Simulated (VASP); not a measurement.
Calculation: LDA (Ceperley-Alder, Perdew-Zunger), VASP's LDA PAW potentials (set 64) (plane waves; VASP).

Input for VASP

File POSCAR:
```
MoSe2 monolayer
3.2442830
  0.9999998820   0.0000000000   0.0000000000
 -0.4999999410   0.8660254269   0.0000000000
  0.0000000000   0.0000000000   5.9039047215
Mo Se
1 2
direct
  0.6666670000   0.3333330000   0.5000000000
  0.3333330000   0.6666670000   0.5866170252
  0.3333330000   0.6666670000   0.4133829748
```

File KPOINTS:
```
Automatic mesh
0
Gamma
12 12 1
0 0 0
```

INCAR:
```
! general
SYSTEM =MoSe2 monolayer
PREC   =Normal
ENCUT  =400
LREAL  =F
LASPH  =T

! electronic loop
EDIFF  =1E-6
NELM   =100
NELMIN =4
ALGO   =Normal
LMAXMIX=4

! smearing
ISMEAR =0
SIGMA  =0.05

! output
LWAVE  =F
LCHARG =F
LORBIT =11
LVHAR  =T
```

POTCAR, in this order: Mo_sv Se (LDA.64 set). Program: vasp_std. Read from the step before: WAVECAR.

What VASP printed:

File OSZICAR:
```
       N       E                     dE             d eps       ncg     rms          rms(c)
DAV:   1    -0.225096641858E+02   -0.22510E+02   -0.22384E-03   672   0.636E-01    0.602E-03
DAV:   2    -0.225096631604E+02    0.10254E-05   -0.16230E-05   740   0.245E-02    0.673E-03
DAV:   3    -0.225096626242E+02    0.53620E-06   -0.20132E-06   355   0.100E-02    0.193E-03
DAV:   4    -0.225096625380E+02    0.86184E-07   -0.56224E-07   323   0.439E-03
   1 F= -.22509663E+02 E0= -.22509663E+02  d E =-.105353E-24
```

### OUTCAR
```
------------------------ aborting loop because EDIFF is reached ----------------------------------------
  FORCE on cell =-STRESS in cart. coord.  units (eV):
  Direction    XX          YY          ZZ          XY          YZ          ZX
  --------------------------------------------------------------------------------------
  Total        0.0357605      0.0357606     -0.0170910      0.0000000     -0.0000000      0.0000000
  in kB        0.3281622      0.3281623     -0.1568382      0.0000000     -0.0000000      0.0000000
  external PRESSURE =       0.1664955 kB  Pullay stress =       0.0000000 kB
  volume of cell :      174.59
      direct lattice vectors                 reciprocal lattice vectors
     3.244282617  0.000000000  0.000000000     0.308234552  0.177959276  0.000000000
    -1.622141309  2.809631570  0.000000000     0.000000000  0.355918552  0.000000000
     0.000000000  0.000000000 19.153937722     0.000000000  0.000000000  0.052208586
 POSITION                                       TOTAL-FORCE (eV/Angst)
 -----------------------------------------------------------------------------------
      1.62214      0.93654      9.57697        -0.000000      0.000000      0.000000
     -0.00000      1.87309     11.23603         0.000000      0.000000      0.022316
     -0.00000      1.87309      7.91791         0.000000      0.000000     -0.022316
 -----------------------------------------------------------------------------------
    total drift:                               -0.001883      0.001081      0.000000
  FREE ENERGIE OF THE ION-ELECTRON SYSTEM (eV)
  ---------------------------------------------------
  free  energy   TOTEN  =       -22.5096625380 eV

  energy  without entropy=      -22.5096625380  energy(sigma->0) =      -22.50966254

 total charge

# of ion       s       p       d       tot
------------------------------------------
    1        2.285   6.201   4.016  12.503
    2        1.482   2.348   0.068   3.898
    3        1.482   2.348   0.068   3.898
--------------------------------------------------
tot          5.248  10.898   4.152  20.298
```
(Selected blocks of OUTCAR.)

### OUTCAR
```
 val. band max:       -1.5528462771   @ k =   0.3333   0.3333   0.0000

 cond. band min:       0.0769412862   @ k =   0.1667   0.1667   0.0000


 Fermi energy:        -1.2004696559

 k-point     1 :       0.0000    0.0000    0.0000
  band No.  band energies     occupation
      1     -61.9393      2.00000
      2     -36.3404      2.00000
      3     -36.0908      2.00000
      4     -36.0908      2.00000
      5     -15.9969      2.00000
      6     -14.9234      2.00000
      7      -7.1631      2.00000
      8      -3.7059      2.00000
      9      -3.7059      2.00000
     10      -3.5290      2.00000
     11      -2.6529      2.00000
     12      -2.6529      2.00000
     13      -1.9378      2.00000
     14       1.5198      0.00000
     15       1.5199      0.00000
     16       1.7903      0.00000
     17       1.7904      0.00000

 k-point     2 :       0.0833    0.0000    0.0000
  band No.  band energies     occupation
      1     -61.9373      2.00000
      2     -36.3357      2.00000
      3     -36.1128      2.00000
      4     -36.0959      2.00000
      5     -15.8941      2.00000
      6     -14.8683      2.00000
      7      -7.0382      2.00000
      8      -3.9620      2.00000
      9      -3.8194      2.00000
     10      -3.6010      2.00000
     11      -2.8198      2.00000
     12      -2.5157      2.00000
     13      -1.9542      2.00000
     14       1.2180      0.00000
     15       1.3046      0.00000
     16       1.6311      0.00000
     17       1.6736      0.00000

 k-point     3 :       0.1667    0.0000    0.0000
  band No.  band energies     occupation
      1     -61.9317      2.00000
      2     -36.3233      2.00000
      3     -36.1718      2.00000
      4     -36.1095      2.00000
      5     -15.5993      2.00000
      6     -14.7103      2.00000
      7      -6.7081      2.00000
      8      -4.5860      2.00000
      9      -4.3821      2.00000
     10      -3.3070      2.00000
     11      -3.2151      2.00000
...
```

The cell is a sheet with vacuum, built from MoSe2 (2H layered).
